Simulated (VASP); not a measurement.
A convergence study with VASP on HgSe (zinc blende): one setting is varied, all else stays as given below, so the limit is that of these other settings. The cell's lengths are 1 % over those of the tabulated start and one atom is moved, so it is off equilibrium.

```xyz
2
Lattice="0.0000 3.0704 3.0704 3.0704 0.0000 3.0704 3.0704 3.0704 0.0000" Properties=species:S:1:pos:R:3 pbc="T T T"
Hg     0.0000     0.0000     0.0000
Se     1.5958     1.5352     1.5352
```

The numbers are results of PBE GGA, VASP's PBE PAW potentials (set 64) (plane waves; VASP 6.6.1), not measurements. The tightest run used: 1000 eV cut-off, 8×8×8 Γ-centred mesh, Gaussian smearing of 0.050 eV, potentials Hg Se.

**Question.** The settings run are ENCUT = 150; ENCUT = 200; ENCUT = 250; ENCUT = 300; ENCUT = 350; ENCUT = 400; ENCUT = 450; ENCUT = 500; ENCUT = 550; ENCUT = 600; ENCUT = 650; ENCUT = 700; ENCUT = 750; ENCUT = 800; ENCUT = 850; ENCUT = 1000. From which on does the energy per atom stay within 0.01 eV/atom of the tightest run?

**Answer.** From ENCUT = 250 on: it is off by 0.0018 there and by no more than 0.01 in any finer run, while ENCUT = 200 is off by 0.0575.
| setting | E (eV/atom) | pressure (GPa) | plane waves | difference judged (eV/atom) |
|---|---|---|---|---|
| ENCUT = 150 | -0.9346 | -93.73 | 259 | 1.0889 |
| ENCUT = 200 | -1.9659 | -7.16 | 388 | 0.0575 |
| ENCUT = 250 | -2.0217 | 3.05 | 534 | 0.0018 |
| ENCUT = 300 | -2.0221 | 2.87 | 701 | 0.0013 |
| ENCUT = 350 | -2.0221 | 2.90 | 881 | 0.0014 |
| ENCUT = 400 | -2.0233 | 3.15 | 1067 | 0.0002 |
| ENCUT = 450 | -2.0235 | 3.21 | 1283 | 0.0001 |
| ENCUT = 500 | -2.0234 | 3.18 | 1480 | 0.0000 |
| ENCUT = 550 | -2.0234 | 3.18 | 1719 | 0.0001 |
| ENCUT = 600 | -2.0235 | 3.21 | 1964 | 0.0000 |
| ENCUT = 650 | -2.0235 | 3.22 | 2204 | 0.0001 |
| ENCUT = 700 | -2.0235 | 3.21 | 2468 | 0.0001 |
| ENCUT = 750 | -2.0235 | 3.21 | 2733 | 0.0001 |
| ENCUT = 800 | -2.0235 | 3.21 | 2996 | 0.0001 |
| ENCUT = 850 | -2.0235 | 3.21 | 3287 | 0.0000 |
| ENCUT = 1000 | -2.0235 | 3.21 | 4184 | 0.0000 |

Left out are rungs that failed or repeat a setting and relaxations that didn't move; long series are thinned to 24 rows.

The compound is HgSe in the zinc blende structure. The cell was not relaxed at this level, it is distorted from the ideal structure.
